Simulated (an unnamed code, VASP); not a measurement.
**C (V_C) in two plane-wave programs**

Wanted: the spread between two codes on one cell, functional and k mesh. The cell is taken from a series of runs on this material, whose earlier steps may have relaxed, scaled, displaced or heated it; both programs get it as it stands.

Program: the unnamed code. Level of theory: plane waves, with VASP 6.6.1 beside it; PBE0 form with 17 % exact exchange. Results are calculated unless marked as measured.

In doubt: a hybrid run on one k-point, which bears on gaps, levels and energies.

### 1. Starting point

The cell holds 31 atoms: 31 C. Its edges and angles: a = 6.186 Å, b = 6.186 Å, c = 6.186 Å, α = 109.5°, β = 109.5°, γ = 109.5°. It derives from C (C (Fd-3m)). Nearest the centre at fractional (0.250, 0.250, 0.250): C1 at 1.65 Å, C6 at 1.65 Å, C7 at 1.65 Å, C10 at 1.65 Å, C20 at 2.45 Å, C18 at 2.45 Å, C25 at 2.45 Å, C27 at 2.45 Å.

Coordinates:

```cif
data_structure
_symmetry_space_group_name_H-M 'P 1'
_symmetry_Int_Tables_number 1
_cell_length_a 6.1861
_cell_length_b 6.1861
_cell_length_c 6.1861
_cell_angle_alpha 109.471
_cell_angle_beta 109.471
_cell_angle_gamma 109.471
_cell_volume 182.24
loop_
_atom_site_label
_atom_site_type_symbol
_atom_site_fract_x
_atom_site_fract_y
_atom_site_fract_z
_atom_site_occupancy
C1 C 0.97938 0.99120 0.97918 1
C2 C 0.00062 0.25023 0.74860 1
C3 C 0.00550 0.50077 0.49928 1
C4 C 0.00116 0.75623 0.25151 1
C5 C 0.24893 0.99968 0.75474 1
C6 C 0.26223 0.25022 0.52106 1
C7 C 0.23841 0.50926 0.23821 1
C8 C 0.25171 0.75623 0.00096 1
C9 C 0.50003 0.99841 0.49982 1
C10 C 0.52127 0.25023 0.26202 1
C11 C 0.49948 0.50077 0.00528 1
C12 C 0.49516 0.74422 0.74550 1
C13 C 0.75494 0.99968 0.24873 1
C14 C 0.74881 0.25023 0.00041 1
C15 C 0.75186 0.50205 0.75164 1
C16 C 0.74569 0.74421 0.49494 1
C17 C 0.99699 0.99993 0.74828 1
C18 C 0.00749 0.25023 0.49201 1
C19 C 0.99879 0.50053 0.24709 1
C20 C 0.00842 0.76550 0.00822 1
C21 C 0.25336 0.00172 0.50345 1
C22 C 0.24730 0.50053 0.99858 1
C23 C 0.25033 0.75023 0.75012 1
C24 C 0.50365 0.00171 0.25314 1
C25 C 0.49221 0.25022 0.00730 1
C26 C 0.50186 0.49873 0.75196 1
C27 C 0.49315 0.73494 0.49294 1
C28 C 0.74849 0.99993 0.99679 1
C29 C 0.75032 0.25023 0.75012 1
C30 C 0.75216 0.49873 0.50165 1
C31 C 0.75033 0.75023 0.25012 1
```

### 2. The unnamed code: single point, PBE0 form with 17 % exact exchange

The unnamed code runs on its default PAW (the set named soft_2) files.

With cell and atoms fixed, the geometry can't cause a difference; cores, projectors, grids and the points listed under the comparison can.

input.yaml reads:

```yaml
crystal:
  checkpoint: "../q0.relax_smeared.run"
  host: checkpoint
basis:
  ecutwfc: 420
  xc_grid: 2
hamiltonian:
  xc: { preset: pbe0, exx: 0.17 }
kpoints:
  mp_grid: { grid: [1, 1, 1] }
scf:
  occupations: { method: fermi_dirac, width: 0.01 }
  max_iter: 60
output:
  forces: true
  charged_corrections:
    epsilon: 5.87
    static_epsilon: 5.87
    defect_position: [0.25, 0.25, 0.25]
  eigenvalues: true
  eigenstates: { localisation: true }
  populations: true
checkpoint:
  read: "../q0.relax_smeared.run"
  write: "../q0.hyb.run"
  compress: false
  write_wavefunctions: false
  write_every: 100000
```

Run with:

```bash
$ dft run input.yaml --threads 4 --pin off --max-ram 9420MiB --backend cpu --events-out ev --progress --plain --runs-dir out
```

Numbers of over 12 decimals in the logs are rounded to 6 here.

The program printed:

```text
Warning: at least one further symmetry operation maps every atom of the structure, as the run holds it, onto an atom to within 2.11e-5 (fractional), and is not used: no operation is sought that the atoms, as the run holds them, miss by more than 2.00e-5, twice crystal.symmetry.tolerance (1.0e-5). The run uses 1 unitary operations. The run imposes no operation that its atoms and lattice do not hold. Figures that only  [...]
Warning: checkpoint.read: hamiltonian.xc differs: saved pbe, current {"exchange":"pbe","correlation":"pbe","exx":{"coeff":0.17,"omega":null}}; the SCF iterates under this deck's functional from the saved state
crystal.checkpoint: the structure is that of <dir>, a `relax` run, at its step 7: its result, under pbe at a charge of 0 e; 31 atoms read, 0 with a starting moment; this deck's functional is {"exchange":"pbe","correlation":"pbe","exx":{"coeff":0.17,"omega":null}}; crystal.structure_sha256 for this input is
Engine: dft, aarch64-unknown-linux-gnu
Pseudopotentials: kind: paw
Pseudopotential: C, paw, valence charge 4, recommended cutoff 420 eV (normal), C.paw
Functional definition: unnamed
  parameter a_1 = 0.17
  exchange = (1 - a_1)*pbe_x + a_1*exact_x
  correlation = pbe_c
Crystal: 31 atoms, lattice volume = 182.236 Å³
Basis set: ecut = 420 eV, 3559 PW (Γ), exchange–correlation on 90×90×90 points (8 copies of the dense FFT grid, shifted against one another)
Bands: 93, of which v1, the nominal top of the filled ones, is band 62 counted from 1 (61 counted from 0)
Symmetry: 1 space group operations
Space group: P1 (ITA 1), of the structure as read, at distance tolerance 5.7e-5 Å
k-points: 1
Non-local potential: C, projectors of the file, l = 0: 2, l = 1: 2, l = 2: 1
PAW form: soft (Blöchl's): semilocal exchange-correlation on the pseudo side does not see the compensation charge
PAW frozen core: C, regenerated for the run's functional, and the local potential with it (the file was generated under x = pbe(κ = 0.804, μ = 0.219515), c = pbe(β = 0.066725))
PAW one-centre angular grid: C, 110 points (default); XC on 64 Gauss nodes
Initial density: read from a saved state, or passed on in memory by an earlier SCF of this step, an earlier step, the calling program or the single point that the run made first
Initial wavefunctions: pseudopotential atomic-orbital guess
Functional: x = pbe(κ = 0.804, μ = 0.219515), c = pbe(β = 0.066725), warm-up for x = 0.83 pbe(κ = 0.804, μ = 0.219515) + 0.17 exact, c = pbe(β = 0.066725)
iter 1 solved again at ethr=1.28e-7 eV; its pass at ethr=1.00e-1 eV (dr2=1.59e-4 eV) is discarded
SCF iter   1: F=—  HF=-7765.483975 eV  |F-HF|=—  |Δ(HF+E_count)|=         —  Δρ=1.56e-4  dr2=2.60e-5  ethr=1.28e-7  ⟨swp⟩=13.0  Hψ=830  notcnv=0
preconditioner: auto → none  [insulator: Δε(μ)=0.452 eV  Ē_g=16.345 eV  σ=0.010 eV  W_gap=1.00  n_scr=54 (ndim 8)  ℏωp=30.6 eV  f_vac=0.000  D(μ)=0.00/eV (n_scr^D=0)]
SCF iter   2: F=-7765.483963 eV  HF=-7765.483965 eV  |F-HF|=1.94e-6  |Δ(HF+E_count)|=   1.02e-5  Δρ=5.98e-5  dr2=3.44e-6  ethr=2.10e-8  ⟨swp⟩=2.0  Hψ=155  notcnv=0
SCF 1 stopped early in 2 iterations: F = -7765.483963 eV  dr2 = 3.44e-6
  greatest PAW one-centre occupation: 0.653 electrons in one spin orbital (limit 2), on the C atom at site 9 (counted from 0), in its partial waves of l = 0
Initial density: handed on by an earlier stage of this run
Initial wavefunctions: those handed on with the density
Functional: x = 0.83 pbe(κ = 0.804, μ = 0.219515) + 0.17 exact, c = pbe(β = 0.066725)
Exchange kernel: α = 0.1700, full range, Wigner–Seitz truncation, v(0) = 1114.5159 eV·Å³, q-mesh 1×1×1, nearest image of the exchange supercell L = 6.19 Å, pair-density grid 25×25×25, without the augmentation charges, whose exchange is taken in its separable form (sized by the pseudopotential files, 36×36×36 at the most)
Frozen-core exchange: fock
SCF iter   1: F=—  HF=-7767.652856 eV  |F-HF|=—  |Δ(HF+E_count)|=         —  Δρ=7.26e-3  dr2=4.44e-2  ethr=2.77e-8  ⟨swp⟩=10.0  Hψ=617  notcnv=0
preconditioner: auto → none  [insulator: Δε(μ)=1.511 eV  Ē_g=18.477 eV  σ=0.010 eV  W_gap=1.00  n_scr=54 (ndim 8)  ℏωp=30.6 eV  f_vac=0.000  D(μ)=0.00/eV (n_scr^D=0)]
SCF iter   2: F=—  HF=-7767.636576 eV  |F-HF|=—  |Δ(HF+E_count)|=   1.63e-2  Δρ=3.02e-3  dr2=6.94e-3  ethr=2.77e-8  ⟨swp⟩=5.0  Hψ=362  notcnv=0
SCF iter   3: F=—  HF=-7767.648954 eV  |F-HF|=—  |Δ(HF+E_count)|=   1.24e-2  Δρ=1.07e-3  dr2=2.42e-3  ethr=2.77e-8  ⟨swp⟩=5.0  Hψ=341  notcnv=0
SCF iter   4: F=—  HF=-7767.648986 eV  |F-HF|=—  |Δ(HF+E_count)|=   3.18e-5  Δρ=9.04e-4  dr2=3.22e-3  ethr=2.77e-8  ⟨swp⟩=5.0  Hψ=336  notcnv=0
SCF iter   5: F=—  HF=-7767.648368 eV  |F-HF|=—  |Δ(HF+E_count)|=   6.18e-4  Δρ=2.66e-4  dr2=3.04e-4  ethr=2.77e-8  ⟨swp⟩=5.0  Hψ=269  notcnv=0
SCF iter   6: F=—  HF=-7767.648300 eV  |F-HF|=—  |Δ(HF+E_count)|=   6.78e-5  Δρ=1.02e-4  dr2=4.12e-5  ethr=2.77e-8  ⟨swp⟩=4.0  Hψ=207  notcnv=0
SCF iter   7: F=—  HF=-7767.648502 eV  |F-HF|=—  |Δ(HF+E_count)|=   2.02e-4  Δρ=1.06e-4  dr2=1.63e-5  ethr=8.99e-9  ⟨swp⟩=4.0  Hψ=232  notcnv=0
iter 8 solved again at ethr=7.28e-10 eV; its pass at ethr=8.99e-9 eV (dr2=9.03e-7 eV) is discarded
SCF iter   8: F=-7767.648497 eV  HF=-7767.648498 eV  |F-HF|=6.04e-7  |Δ(HF+E_count)|=   4.48e-6  Δρ=2.58e-5  dr2=2.16e-6  ethr=7.28e-10  ⟨swp⟩=3.0  Hψ=347  notcnv=0
[...]
hybrid outer 1: dexx = +1.452e-2 eV, tail = 7.35e-6 eV
Exchange kernel: α = 0.1700, full range, Wigner–Seitz truncation, v(0) = 1114.5159 eV·Å³, q-mesh 1×1×1, nearest image of the exchange supercell L = 6.19 Å, pair-density grid 25×25×25, without the augmentation charges, whose exchange is taken in its separable form (sized by the pseudopotential files, 36×36×36 at the most)
Frozen-core exchange: fock
SCF iter   1: F=—  HF=-7767.648439 eV  |F-HF|=—  |Δ(HF+E_count)|=         —  Δρ=2.94e-5  dr2=2.24e-6  ethr=2.96e-8  ⟨swp⟩=5.0  Hψ=236  notcnv=0
preconditioner: auto → none  [insulator: Δε(μ)=1.516 eV  Ē_g=18.485 eV  σ=0.010 eV  W_gap=1.00  n_scr=54 (ndim 8)  ℏωp=30.6 eV  f_vac=0.000  D(μ)=0.00/eV (n_scr^D=0)]
SCF iter   2: F=—  HF=-7767.648439 eV  |F-HF|=—  |Δ(HF+E_count)|=   3.57e-7  Δρ=8.57e-6  dr2=2.53e-7  ethr=1.60e-9  ⟨swp⟩=3.0  Hψ=164  notcnv=0
SCF iter   3: F=—  HF=-7767.648439 eV  |F-HF|=—  |Δ(HF+E_count)|=   2.06e-7  Δρ=7.24e-6  dr2=7.44e-8  ethr=1.63e-10  ⟨swp⟩=3.0  Hψ=174  notcnv=0
SCF iter   4: F=—  HF=-7767.648439 eV  |F-HF|=—  |Δ(HF+E_count)|=   7.45e-9  Δρ=2.84e-6  dr2=3.30e-8  ethr=4.59e-11  ⟨swp⟩=4.0  Hψ=178  notcnv=0
SCF iter   5: F=—  HF=-7767.648439 eV  |F-HF|=—  |Δ(HF+E_count)|=   4.73e-8  Δρ=5.83e-6  dr2=1.05e-7  ethr=7.03e-12  ⟨swp⟩=4.0  Hψ=192  notcnv=0
SCF iter   6: F=-7767.648439 eV  HF=-7767.648439 eV  |F-HF|=3.31e-8  |Δ(HF+E_count)|=   6.22e-9  Δρ=4.27e-6  dr2=4.13e-8  ethr=7.03e-12  ⟨swp⟩=3.0  Hψ=190  notcnv=0
SCF 3 converged in 6 iterations: F = -7767.648439 eV  dr2 = 4.13e-8
  Residual-converged pass: ⟨swp⟩=3.0  Hψ=156  notcnv=0  max |occ|·‖R‖ = 1.6e-6 eV (tolerance 1.7e-6 eV)  dr2=4.12e-8  dr2_onsite=4.74e-10  max |Δocc| = 0.0e0
hybrid outer 2: dexx = +3.919e-7 eV, tail = 8.37e-8 eV, Δε = 5.55e-4 eV (about 8.16e-5 eV left of the loop's levels), ΔF = 1.06e-3 eV/Å (tail 7.59e-4)
WARN: the filled states extend beyond the cell (their overlap across the Brillouin zone is 0.025, against 0 in a metal and nearly 1 for localised states). With one k-point a hybrid's gap, moments and forces can then be wrong. Use a denser k-mesh, or a larger cell for a defect
hybrid SCF converged: 2 outer / 14 inner (+2 warm-up), last move |dexx| = 3.92e-7 eV, tail = 8.37e-8 eV
Stability not checked: this state was not tested for a lower state beside it, because the functional holds exact exchange (a hybrid, or Hartree-Fock), whose exchange loop this test does not read (fock_operator; see scf.lower_state_search)
Free energy (F): -7767.648439 eV
Frozen-core exchange: fock
Harris-Foulkes:  -7767.648439 eV  (|F-HF|=3.31e-8)
Internal energy: -7767.648439 eV  (E = F + TS)
E sigma→0 (E₀):  -7767.648439 eV
Fermi energy:    14.719224 eV
--- Per-component energies (eV) ---
  E_band       = 313.336985
  E_kinetic    = 2847.578528
  E_local      = -2097.690713  (includes V_loc(G=0)·N_el)
  E_nonlocal   = 815.010825
  E_hartree    = 487.251355
  E_xc         = -1274.788706
  E_vxc        = -1580.897709  (∫ρ·V_xc dr)
  E_exx        = -226.305032  (= α·E_x^exact, valence–valence)
  E_paw        = -3078.339164  (= ΣΔE_a)
  E_vpaw       = -192.556918  (= ΣTr[D̂ρ^β])
  E_aug_tail   = 0.000265  (compensation charges beyond the density's cutoff)
  E_ewald      = -5240.003213
  E_core_change = -0.362582  (= ΣΔE_core)
  E_smearing   = -0.000000  (= −TS)
  E_closure    = 0.000000  (closes the sum)
  Σ components = -7767.648439   (vs F -7767.648439, Δ=0.00e0)
--- Forces (eV/Å), atoms counted from 1 ---
  atom   1  C      0.04530083    -0.10656282     0.04665756
  atom   2  C     -0.00762271     0.01914099     0.00820590
  atom   3  C      0.00120918     0.00643559    -0.00084738
  atom   4  C     -0.00126433    -0.00942528     0.00120654
  atom   5  C     -0.00188724     0.00826623     0.00321961
  atom   6  C     -0.04513667     0.10760759     0.04735458
  atom   7  C     -0.04749330    -0.10761815    -0.04549216
  atom   8  C     -0.00230775    -0.00906703    -0.00054913
  atom   9  C     -0.00806930    -0.01786649    -0.00846090
  atom  10  C      0.04645486     0.10893675    -0.04779820
  atom  11  C     -0.00058311     0.01046848     0.00146373
  atom  12  C      0.00172225    -0.00895010     0.00137142
  atom  13  C      0.00008275     0.00984780    -0.00077785
  atom  14  C      0.00888284     0.01872891    -0.00889303
  atom  15  C      0.00707950    -0.02036384     0.00526535
  atom  16  C      0.00197782    -0.00612299     0.00229528
  atom  17  C     -0.01351730    -0.01802902    -0.01430807
  atom  18  C      0.02210779    -0.04473139    -0.02239588
  atom  19  C      0.01203669    -0.01818243     0.01128704
  atom  20  C     -0.02112756     0.04660170    -0.02100666
  atom  21  C      0.01313489     0.01815558    -0.01509324
  atom  22  C      0.01334996    -0.01902461     0.01094850
  atom  23  C      0.00041736     0.00095688    -0.00168812
  atom  24  C     -0.01028619     0.01873031     0.01341075
  atom  25  C     -0.02309265    -0.04827394     0.02412854
  atom  26  C      0.01201018     0.01697253    -0.01226736
  atom  27  C      0.02256525     0.04573295     0.02334151
  atom  28  C     -0.01317971    -0.01837040    -0.01367192
  atom  29  C     -0.00036009    -0.00071134     0.00137363
  atom  30  C     -0.01212486     0.01891309     0.01329581
  atom  31  C     -0.00033824    -0.00219885    -0.00148527
  max |Σ_I F_I| component: 9.06e-5 eV/Å
--- Band table (eV) ---
  k-point 0: bands = [... 58 lower, 10.7178, 10.7180, 10.9392, 13.9646, 15.4807, 15.4808, 18.1359, 18.2146, ... 27 higher]
--- Löwdin populations: 31 sites ---
  site symbol       q [e]
     0      C      4.0610
     1      C      3.9594
     2      C      3.9687
     3      C      3.9687
     4      C      3.9687
     5      C      4.0611
     6      C      4.0610
     7      C      3.9687
     8      C      3.9594
     9      C      4.0610
    10      C      3.9687
    11      C      3.9687
    12      C      3.9687
    13      C      3.9594
    14      C      3.9594
    15      C      3.9687
    16      C      3.9721
    17      C      3.9760
    18      C      3.9721
    19      C      3.9760
    20      C      3.9721
    21      C      3.9721
    22      C      3.9822
    23      C      3.9721
    24      C      3.9760
    25      C      3.9721
    26      C      3.9760
    27      C      3.9721
    28      C      3.9811
    29      C      3.9721
    30      C      3.9822
  spilling = 0.004377 (of n_electrons = 124.000000)
```

Run time: 5 s. Hardware: 4 threads of Arm Neoverse V1, shared host; peak memory 0.47 GiB.

The column dr2 measures how far the density is from self-consistency, as an energy; F and HF (Harris–Foulkes) agree once it is small.

(Part 1 of 2 ends here.)

[Lines on the potential files, build, host, timing and source positions are cut from VASP's logs without a mark.]

[Logs are printed without paths, hosts, clocks, repeated set-up lines and the standing remarks that a program may print on its own settings, such as how far it seeks lower states.]

[Hosts, paths, dates, database ids (printed as entryN), source tags and the programs' standing remarks are cut or masked in the printed files.]

[VASP runs that did not converge can be left out without a line of their own.]
